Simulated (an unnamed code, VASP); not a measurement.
# Cross-check of GeS2 (1T-GeS2 monolayer) between VASP and the unnamed code

Wanted: the spread between two codes on one cell, functional and k mesh. Of the first pair: The structure shown is the start of the unnamed-code relaxation below; VASP solves that cell, so the two are compared at the walk's first step.

Calculated with the unnamed code; plane waves, with VASP 6.6.1 beside it; PBE with D3(BJ).

## (1) The starting structure

The cell holds 3 atoms: 2 S and 1 Ge. Cell: a = 3.450 Å, b = 3.450 Å, c = 27.378 Å, α = 90.0°, β = 90.0°, γ = 120.0°. Vacuum lies along c. The height across the vacuum is the one that the program set for its solve, not the one typed.

## (2) the unnamed code: relaxation, PBE with D3(BJ)

The unnamed code runs on its default PAW (the set named soft_2) files.

The two programs are compared at the cell with which this relaxation starts, whose forces are those of its first step.

Contents of input.yaml:

```yaml
crystal:
  lattice:
    - [3.45, 0.0, 0.0]
    - [-1.725, 2.9877876431, 0.0]
    - [0.0, 0.0, 19.788854382]
  atoms:
    - { symbol: S, position: [0.6666666667, 0.3333333333, 0.4548014668] }
    - { symbol: Ge, position: [0.0, 0.0, 0.5] }
    - { symbol: S, position: [0.3333333333, 0.6666666667, 0.5451985332] }
  periodic: [true, true, false]
kpoints:
  mp_grid: { grid: [12, 12, 1] }
hamiltonian:
  xc: pbe
  dispersion: d3bj
scf:
  occupations: { method: fermi_dirac, width: 0.05 }
  convergence: { dr2_threshold: 1.0e-09 }
relax:
  f_tol: 0.004
  max_steps: 90
  cell: {}
output:
  write_potential: true
  write_density: true
  volumetric_format: npy
```

Command:

```sh
$ dft run input.yaml --threads 4 --pin off --max-ram 6144MiB --backend cpu --events-out ev --progress --plain --runs-dir out
```

Numbers of over 12 decimals in the logs are rounded to 6 here.

What it wrote:

```text
Warning: crystal.periodic: the lattice vector that does not repeat stood 0.000° off the slab's normal, 19.789 Å along it as the deck builds it. The run solves the slab on a vector along the normal, 27.378 Å long, with every atom where it was (on the deck's vector they left 18.00 Å outside them, and the widest stretch free of ions among them is 0.89 Å). A fractional position that the run reports is one of the run's ce [...]
Warning: relax.cell: scf.convergence.dr2_threshold = 1e-9 eV is looser than the 2.15862920297e-10 eV advised for a relaxation that steers and ends on the stress (1e-10 eV for each atom of the cell: 3, times the square of relax.cell.stress_2d_tol = 0.05 N/m over 11.8 Å (the atoms' height at the walk's start and 5 Å past either face), 4.241e-2 GPa, over a crystal's default 0.05). What an SCF threshold leaves in a stress goes as its square root, and in the free energy as the threshold itself, and one threshold admits the most on a small cell: [figures from the program's tests cut] Set scf.convergence.dr2_threshold to 2.15862920297e-10 eV or tighter. [rest of the remark cut]
crystal.periodic: the lattice vector that does not repeat stood 0.000° off the slab's normal, 19.789 Å along it as the deck builds it. The run solves the slab on a vector along the normal, 27.378 Å long, with every atom where it was (on the deck's vector they left 18.00 Å outside them, and the widest stretch free of ions among them is 0.89 Å). A fractional position that the run reports is one of the run's cell, which [...]
Engine: dft, aarch64-unknown-linux-gnu
Pseudopotentials: kind: paw
Pseudopotential: S, paw, valence charge 6, recommended cutoff 420 eV (normal), S.paw
Pseudopotential: Ge, paw, valence charge 14, recommended cutoff 420 eV (normal), Ge.paw
Functional definition: PBE
  parameter kappa = 0.804
  parameter beta = 0.066725
  exchange = pbe_x(kappa = kappa, mu = beta*pi^2/3)
  correlation = pbe_c(beta = beta)
Crystal: 3 atoms, lattice volume = 282.206 Å³
Basis set: ecut = 420 eV, 5455 PW (Γ), exchange–correlation on 48×48×384 points (8 copies of the dense FFT grid, shifted against one another)
Bands: 17, of which v1, the nominal top of the filled ones, is band 13 counted from 1 (12 counted from 0)
Symmetry: 12 space group operations
Space group: P-3m1 (ITA 164), of the structure as read, at distance tolerance 6.6e-5 Å
k-points: 19 of 144
[...]
SCF iter   4: F=—  HF=-6100.405956 eV  |F-HF|=—  |Δ(HF+E_count)|=   4.20e-5  Δρ=8.38e-5  dr2=1.89e-5  ethr=8.24e-7  ⟨swp⟩=2.5  Hψ=484  notcnv=0
SCF iter   5: F=—  HF=-6100.405867 eV  |F-HF|=—  |Δ(HF+E_count)|=   8.85e-5  Δρ=2.41e-5  dr2=1.17e-6  ethr=7.28e-8  ⟨swp⟩=3.3  Hψ=617  notcnv=0
SCF iter   6: F=—  HF=-6100.405873 eV  |F-HF|=—  |Δ(HF+E_count)|=   6.21e-6  Δρ=4.62e-6  dr2=3.19e-8  ethr=4.51e-9  ⟨swp⟩=3.4  Hψ=695  notcnv=0
SCF iter   7: F=-6100.405873 eV  HF=-6100.405873 eV  |F-HF|=6.09e-11  |Δ(HF+E_count)|=  7.27e-10  Δρ=6.48e-7  dr2=5.99e-10  ethr=3.85e-12  ⟨swp⟩=10.4  Hψ=2947  notcnv=0
SCF 5 converged in 7 iterations: F = -6100.405873 eV  dr2 = 5.99e-10
relax step   5: F+E_penalty+E_count = -6100.40587344 eV  Δ(F+E_penalty+E_count) = -4.018e-2 eV  max|allowed force component| = 7.729e-2 eV/Å  Δτ_max = 0.0605 Å  P = +0.116 N/m  Ω = 276.215 Å³  energy of the carried Pulay correction = +2.366e-4 eV  fix = [c, alpha, beta]  reactions: c +0.000 N/m  (7 SCF iters, accepted)
[...]
relax step   6: F+E_penalty+E_count = -6100.40630854 eV  Δ(F+E_penalty+E_count) = -4.351e-4 eV  max|allowed force component| = 5.122e-3 eV/Å  Δτ_max = 0.0059 Å  P = -0.026 N/m  Ω = 276.364 Å³  energy of the carried Pulay correction = +2.307e-4 eV  fix = [c, alpha, beta]  reactions: c -0.000 N/m  (6 SCF iters, accepted)
[...]
relax step   7: F+E_penalty+E_count = -6100.40631589 eV  Δ(F+E_penalty+E_count) = -7.354e-6 eV  max|allowed force component| = 1.858e-5 eV/Å  Δτ_max = 0.0003 Å  P = -0.001 N/m  Ω = 276.279 Å³  energy of the carried Pulay correction = +2.341e-4 eV  fix = [c, alpha, beta]  reactions: c -0.000 N/m  (5 SCF iters, accepted)
[...]
relax step   8: F+E_penalty+E_count = -6100.40617030 eV  Δ(F+E_penalty+E_count) = +1.456e-4 eV  max|allowed force component| = 5.489e-5 eV/Å  Δτ_max = 0.0000 Å  P = -0.007 N/m  Ω = 276.279 Å³  fix = [c, alpha, beta]  reactions: c -0.000 N/m  stress off target by 7.22e-3 N/m on what of the cell is left free  SCF on the basis re-selected at this cell (its energy is not comparable with the rows above)  (5 SCF iters)
basis re-selected at this cell: Δ(F+E_penalty+E_count) = +1.456e-4 eV, ΔP = -0.006 N/m vs the last step (what re-selecting the basis moved, of the pressure what is left beyond the Pulay correction that the steps carried, after the strain that the cell walked since its last selection, with what the two solves' SCF thresholds leave and, on support functions, any second-order correction that the steps lacked; it is no m [...]
SCF converged after 5 iterations
Free energy (F): -6100.406170 eV
Harris-Foulkes:  -6100.406170 eV  (|F-HF|=8.79e-10)
Internal energy: -6100.406123 eV  (E = F + TS)
E sigma→0 (E₀):  -6100.406147 eV
Entropy (-TS):   -0.000047 eV (-0.016 meV/atom)
Fermi energy:    -6.002897 eV
--- Per-component energies (eV) ---
  E_band       = -496.937940
  E_kinetic    = 324.677974
  E_local      = -36590.894078  (includes V_loc(G=0)·N_el)
  E_nonlocal   = 478.558854
  E_hartree    = 17928.418813
  E_xc         = -268.875772
  E_vxc        = -238.450024  (∫ρ·V_xc dr)
  E_paw        = -3223.434040  (= ΣΔE_a)
  E_vpaw       = -327.671034  (= ΣTr[D̂ρ^β])
  E_aug_tail   = 0.000340  (compensation charges beyond the density's cutoff)
  E_ewald      = 15251.844830
  E_disp       = -0.703045  (pairwise vdW)
  E_smearing   = -0.000047  (= −TS)
  E_closure    = 0.000000  (closes the sum)
  Σ components = -6100.406170   (vs F -6100.406170, Δ=0.00e0)
--- Forces (eV/Å), atoms counted from 1 ---
  atom   1  S     -0.00000000    -0.00000000    -0.00005489
  atom   2  Ge     0.00000000    -0.00000000     0.00000000
  atom   3  S     -0.00000000     0.00000000     0.00005489
  max |Σ_I F_I| component: 3.70e-17 eV/Å
--- 2D stress c σ (N/m, compression-positive) ---
       -0.007218      -0.000000      -0.000000
       -0.000000      -0.007218      -0.000000
       -0.000000      -0.000000      -0.000000
  P = ½ c Tr σ = -0.0072 N/m
--- Band table (eV; the first three rows and the last of 19) ---
  k-point 0: bands = [... 9 lower, -6.9254, -6.9254, -6.5734, -6.5734, -4.0283, -2.2914, -1.4721, -1.4721]
  k-point 1: bands = [... 9 lower, -7.6152, -7.2853, -6.9217, -6.4229, -3.6645, -1.9113, -1.4270, -1.2733]
  k-point 2: bands = [... 9 lower, -7.8477, -7.8178, -7.5093, -6.3948, -3.6722, -1.6331, -0.7950, -0.5788]
  k-point 18: bands = [... 9 lower, -10.8095, -10.4512, -7.4085, -7.4085, -4.2880, -0.3142, -0.3142, 0.8859]
  the weakly bound empty levels are not read free of the cell's end (no_gap_told)
--- Relaxed structure (7 steps of the walk, 7 accepted, 1 SCFs on fresh bases) ---
  F+E_penalty+E_count = -6100.40617030 eV   max|allowed force component| = 5.489e-5 eV/Å   (the final SCF, on the basis selected at the relaxed cell)
  cell:  # Å, volume = 276.2785 Å³
    - [3.413577, 0.0, 0]
    - [-1.706789, 2.956244, 0]
    - [0, 0, 27.377709]
  atoms:
    - { symbol: S, position: [0.666667, 0.333333, 0.310330] }
    - { symbol: Ge, position: [0, 0, 0.361405] }
    - { symbol: S, position: [0.333333, 0.666667, 0.412479] }
```

The job ended after 12 s (4 threads of Arm Neoverse V2, shared host).

## (3) VASP: single point, PBE with D3(BJ), start cell, pair 1

The same cell, functional, mesh and smearing now go to VASP, with its own data sets.

Lines of VASP's logs that name or quote its potential files are left out.

Contents of INCAR:

```
SYSTEM = GeS2
PREC = Accurate
ENCUT = 410
EDIFF = 1E-06
NELM = 120
ISMEAR = -1
SIGMA = 0.05
LREAL = .FALSE.
ALGO = Normal
GGA = PE
IVDW = 12
NBANDS = 19
LORBIT = 11
LWAVE = .FALSE.
LCHARG = .FALSE.
ISIF = 2
LDIPOL = .TRUE.
IDIPOL = 3
DIPOL = 0.5 0.5 0.361
LVHAR = .TRUE.
LASPH = .TRUE.
GGA_COMPAT = .FALSE.
EFERMI = MIDGAP
NELMDL = -8
```

Contents of POSCAR:

```
GeS2
1.0
    3.4500000000      0.0000000000      0.0000000000
   -1.7250000000      2.9877880000      0.0000000000
    0.0000000000      0.0000000000     27.3777090000
S Ge
2 1
Direct
    0.6666666109      0.3333332218      0.3287345921
    0.3333332218      0.6666664435      0.3940743910
    0.0000000000      0.0000000000      0.3614044915
```

Contents of KPOINTS:

```
Automatic mesh
0
Gamma
12 12 1
0 0 0
```

Potentials, in the order of the species: S and Ge_d (PBE family, release 64).

Command:

```sh
$ mpirun -np 1 vasp_std
```

What it wrote:

```text
[banner, memory and clock lines left out]
running    1 mpi-ranks, on    1 nodes
 distrk:  each k-point on    1 cores,    1 groups
 distr:  one band on    1 cores,    1 groups

 POSCAR found type information on POSCAR S Ge
 POSCAR found :  2 types and       3 ions
 LDA part: xc-table for (Slater+PW92), standard interpolation
 POSCAR, INCAR and KPOINTS ok, starting setup
 FFT: planning ... GRIDC
 FFT: planning ... GRID_SOFT
 FFT: planning ... GRID
 WAVECAR not read
 entering main loop
       N       E                     dE             d eps       ncg     rms          rms(c)
DAV:   1     0.201548658069E+03    0.20155E+03   -0.10490E+04   794   0.113E+03
DAV:   2     0.169059128664E+02   -0.18464E+03   -0.18021E+03   943   0.244E+02
DAV:   3    -0.970964484470E+01   -0.26616E+02   -0.26550E+02   983   0.114E+02
DAV:   4    -0.106222542520E+02   -0.91261E+00   -0.91153E+00  1081   0.267E+01
DAV:   5    -0.106453528292E+02   -0.23099E-01   -0.23094E-01  1117   0.362E+00
DAV:   6    -0.106458559065E+02   -0.50308E-03   -0.50305E-03  1125   0.454E-01
DAV:   7    -0.106458754561E+02   -0.19550E-04   -0.19549E-04  1189   0.809E-02
DAV:   8    -0.106458765758E+02   -0.11197E-05   -0.11200E-05  1104   0.181E-02    0.164E+01
DAV:   9    -0.101474214130E+02    0.49846E+00   -0.84513E-01  1071   0.103E+01    0.107E+01
DAV:  10    -0.100847442113E+02    0.62677E-01   -0.77041E-01   983   0.585E+00    0.113E+00
DAV:  11    -0.100555619651E+02    0.29182E-01   -0.17626E-01   948   0.433E+00    0.727E-01
DAV:  12    -0.100562720317E+02   -0.71007E-03   -0.73368E-03   919   0.574E-01    0.536E-01
DAV:  13    -0.100563000219E+02   -0.27990E-04   -0.17856E-03  1144   0.830E-01    0.524E-01
DAV:  14    -0.100561980986E+02    0.10192E-03   -0.50170E-04  1016   0.245E-01    0.433E-01
[...]
DAV:  19    -0.100562723551E+02   -0.13573E-04   -0.95697E-06  1029   0.253E-02    0.117E-02
DAV:  20    -0.100563106816E+02   -0.38327E-04   -0.10725E-06   811   0.543E-03    0.118E-02
DAV:  21    -0.100563315749E+02   -0.20893E-04   -0.11754E-06   820   0.398E-03    0.859E-03
DAV:  22    -0.100563433193E+02   -0.11744E-04   -0.33415E-07   825   0.389E-03    0.610E-03
DAV:  23    -0.100563491106E+02   -0.57913E-05   -0.19323E-07   817   0.408E-03    0.258E-03
DAV:  24    -0.100563514024E+02   -0.22919E-05   -0.55064E-08   798   0.135E-03    0.987E-04
DAV:  25    -0.100563527200E+02   -0.13176E-05   -0.31975E-08   787   0.967E-04    0.206E-04
DAV:  26    -0.100563532408E+02   -0.52077E-06   -0.10318E-08   775   0.563E-04
   1 F= -.10807134E+02 E0= -.10807134E+02  d E =-.220505E-06
```

Hardware: 1 MPI rank of Intel Xeon Platinum 8488C (Sapphire Rapids), shared host.

[end of part 1 of 2]

[Lines on the potential files, build, host, timing and source positions are cut from VASP's logs without a mark.]

[Logs are printed without paths, hosts, clocks, repeated set-up lines and the standing remarks that a program may print on its own settings, such as how far it seeks lower states.]

[Hosts, paths, dates, database ids (printed as entryN), source tags and the programs' standing remarks are cut or masked in the printed files.]

[VASP runs that did not converge can be left out without a line of their own.]
